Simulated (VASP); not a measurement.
GaN (relaxed from the rock salt structure, space group Fm-3m): computed properties

Level of theory: PBE GGA, VASP's PBE PAW potentials (set 64) (plane waves; VASP).

* **space group**: Fm-3m (225)
* **cell**: a = b = c = 4.2733 Å, α = β = γ = 90.00°
* **volume per atom**: 9.75 Å³/atom
* **band gap (over mesh and band path)**: 0.38 eV
* **smallest direct gap (over mesh and band path)**: 2.34 eV
* **density**: 7.13 g/cm³

GaN has the cubic space group Fm-3m (No. 225), the rock salt structure, Pearson symbol cF8. Cell: a = b = c = 4.273 Å, α = β = γ = 90.00°. Ga on 4a is surrounded by 6 N at 2.137 Å (octahedral). N on 4b is coordinated by 6 Ga at 2.137 Å (octahedral). (Neighbours: up to the widest gap in distance over summed covalent radii, below 1.35, at either atom; cation-cation and far metal-metal contacts left out.)
(The calculation used a cell of 2 atoms; values per cell refer to that cell.)

The structure was generated: GaN was put into the rock salt type (Fm-3m), which need not be its known phase. It was relaxed first, which changed the volume by +8 %. Symmetry was kept, so distortions that lower it aren't found.
